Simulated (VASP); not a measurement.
Calculation: PBE GGA, VASP's PBE PAW potentials (set 64) (plane waves; VASP).

Input for VASP

### POSCAR
```
GaS
1
    3.6430193591     0.0000000000     0.0000000000
   -1.8215096796     3.1549475382     0.0000000000
    0.0000000000    -0.0000000000    17.4186027755
Ga S
4 4
Direct
  0.3333330000   0.6666670000   0.3210685792
  0.6666670000   0.3333330000   0.6789314208
  0.6666670000   0.3333330000   0.8210685792
  0.3333330000   0.6666670000   0.1789314208
  0.3333330000   0.6666670000   0.8836114325
  0.6666670000   0.3333330000   0.1163885675
  0.6666670000   0.3333330000   0.3836114325
  0.3333330000   0.6666670000   0.6163885675
```

### INCAR
```
ALGO  =  Normal
EDIFF  =  1E-6
EDIFFG  =  -0.02
ENCUT  =  480
GGA  =  PE
IBRION  =  2
ISIF  =  3
ISMEAR  =  0
LASPH  =  T
LCHARG  =  F
LMAXMIX  =  4
LREAL  =  F
LWAVE  =  F
NELM  =  100
NSW  =  60
PREC  =  Accurate
SIGMA  =  0.05
SYSTEM  =  GaS
```

**KPOINTS**
```
kpoints
0
Gamma
 6 6 2
0 0 0
```

POTCAR, in this order: Ga S (PBE.64 set). Program: vasp_std.

Without a dispersion term in the relaxation, distances and binding between the weakly bound layers, chains or molecules are unreliable, and so is what depends on them.

### Question
What does the run give for the energy per atom (σ→0), band gap (on the k-mesh)?

### Answer

```yaml
energy per atom (σ→0): -4173 meV/atom
band gap (on the k-mesh): 1.97 eV
```

File OSZICAR:
```
...
DAV:   8    -0.333791357362E+02    0.15004E-01   -0.98359E-02   791   0.152E+00    0.763E-01
DAV:   9    -0.333807629578E+02   -0.16272E-02   -0.99599E-03   830   0.548E-01    0.214E-01
DAV:  10    -0.333807872319E+02   -0.24274E-04   -0.16201E-03   799   0.195E-01    0.181E-01
DAV:  11    -0.333810281958E+02   -0.24096E-03   -0.53719E-04   770   0.134E-01    0.394E-02
DAV:  12    -0.333810335656E+02   -0.53699E-05   -0.66259E-05   821   0.380E-02    0.420E-02
DAV:  13    -0.333810415364E+02   -0.79707E-05   -0.31439E-05   763   0.325E-02    0.163E-02
DAV:  14    -0.333810418812E+02   -0.34482E-06   -0.20992E-06   589   0.935E-03
   1 F= -.33381042E+02 E0= -.33381042E+02  d E =-.333810E+02
```

The structure comes from a computed database's GaS entry (P6_3/mmc); how it stands against other phases isn't given here. It was relaxed first, which changed the volume by +12 %. The start is the result of an earlier pass.
